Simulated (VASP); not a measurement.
Here is a VASP 6.6.1 calculation.

INCAR

```
PREC = Accurate
ENCUT = 520
EDIFF = 1E-6
ISMEAR = 0
SIGMA = 0.01
LREAL = F
LASPH = T
NELM = 100
ALGO = Fast
ISIF = 2
LWAVE = F
LCHARG = F
GGA = PS
NBANDS = 19
```

File KPOINTS:

```
Automatic mesh
0
Gamma
  7 7 7
```

The input POSCAR:

```
RaF2
1.0
    0.0000000000      3.1626302286      3.1626302286
    3.1626302286      0.0000000000      3.1626302286
    3.1626302286      3.1626302286      0.0000000000
Ra F
1 2
Direct
    0.0000000000      0.0000000000      0.0000000000
    0.7500000000      0.7500000000      0.7500000000
    0.2500000000      0.2500000000      0.2500000000
```

Potentials or basis: VASP PAW PBE potentials, release 64 (Ra_sv, F).

The run is started by

```bash
$ cat potpaw_PBE.64/Ra_sv/POTCAR potpaw_PBE.64/F/POTCAR > POTCAR
$ mpirun -np 1 vasp_std > vasp.out
```

(1) Estimate the band gap on the k mesh.

(2) Predict the pressure.

Results:

(1) 6.02 eV, indirect (least direct gap 6.19 eV).

(2) 0.0 GPa.

Caveat: the PAW data sets were made with another functional, which shifts forces and pressure a little; spin-orbit coupling is left out, which moves the levels of the heavy elements; an odd mesh through Γ misses points on the zone boundary, where band edges often lie.

Timing: the PBEsol single point behind this (3 atoms in its input) took 41 s (wall time) on one MPI rank of Intel Xeon Platinum 8259CL (Skylake/Cascade Lake). The host was shared, so the time is rough.
